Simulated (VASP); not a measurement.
# Ag3Sn (space group P-6m2): computed properties

All values below come from PBEsol GGA, VASP's PBE PAW potentials (set 64) (plane waves; VASP).

```json
{
  "space_group": "P-6m2 (187)",
  "cell": "a = 3.0253 Å, b = 3.0253 Å, c = 9.4651 Å, α = 90.00°, β = 90.00°, γ = 120.00°",
  "volume_per_atom": "18.76 Å^3/atom",
  "band gap (over mesh and band path)": "none (metal, semimetal or under 0.01 eV)",
  "hill_bulk_modulus": "921 kbar",
  "hill_shear_modulus": "43.1 GPa",
  "Poisson's ratio": "0.298",
  "band_gap_with_spin_orbit_coupling": "none (metallic)",
  "density": "9.79 g/cm³",
  "optical Γ-point spectrum": "40 (×2), 46 (×2), 77 (×2), 109, 116, 165 cm⁻¹",
  "C11": "167 GPa",
  "C12": "51.6 GPa",
  "C13": "58.5 GPa",
  "C33": "157 GPa",
  "C44": "29.9 GPa",
  "C66": "57.8 GPa"
}
```

```
CELL_PARAMETERS angstrom
      3.02530     0.00000     0.00000
     -1.51265     2.61998     0.00000
      0.00000     0.00000     9.46513
ATOMIC_POSITIONS crystal
  Ag 0.00000 0.00000 0.50000
  Ag 0.66667 0.33333 0.26321
  Ag 0.66667 0.33333 0.73679
  Sn 0.00000 0.00000 0.00000
```

Finite-difference elastic constants of metals are sensitive to mesh and smearing; shear constants can be off by tens of GPa. Unless said otherwise, spin-orbit coupling is left out, though it shifts the bands of the heavy elements here.

The structure comes from a computed database's Ag3Sn entry (P-6m2); how it stands against other phases isn't given here. It was relaxed first, which changed the volume by -8 %. Symmetry was kept, so distortions that lower it aren't found. The electron count is odd and the run is not spin-polarised, which forces a metal.
